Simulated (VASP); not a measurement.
The cell holds one Tl (hcp) (1 0 -1 0) slab, with vacuum along c, ions free to move until forces fall under 0.03 eV/Å, no reconstruction beyond this cell, dipole correction on.

```yaml
crystal:
  lattice:
    - [5.62971, 0.00000, 0.00000]
    - [0.00000, 3.59299, 0.00000]
    - [0.00000, 0.00000, 28.02305]
  atoms:
    - { symbol: Tl, position: [0.25000, 0.50000, 0.35279] }
    - { symbol: Tl, position: [0.75000, 0.00000, 0.32096] }
    - { symbol: Tl, position: [0.25000, 0.00000, 0.46277] }
    - { symbol: Tl, position: [0.75000, 0.50000, 0.42884] }
    - { symbol: Tl, position: [0.25000, 0.50000, 0.57116] }
    - { symbol: Tl, position: [0.75000, 0.00000, 0.53723] }
    - { symbol: Tl, position: [0.25000, 0.00000, 0.67904] }
    - { symbol: Tl, position: [0.75000, 0.50000, 0.64721] }
```

All values below come from PBE GGA, VASP's PBE PAW potentials (set 64) (plane waves; VASP 6.6.1). Run with 400 eV cut-off, 5×8×1 Γ-centred mesh, first-order Methfessel-Paxton smearing of 0.10 eV, potentials Tl_d.

Unless said otherwise, spin-orbit coupling is left out, though it shifts the bands of the heavy elements here.

```yaml
surface_energy: 0.27 J/m^2
work_function: 3.51 eV
band gap (on the k-mesh): none (metal, semimetal or under 0.01 eV)
```

The cell is a thin slab with vacuum, built from Tl (hcp): (100) face.
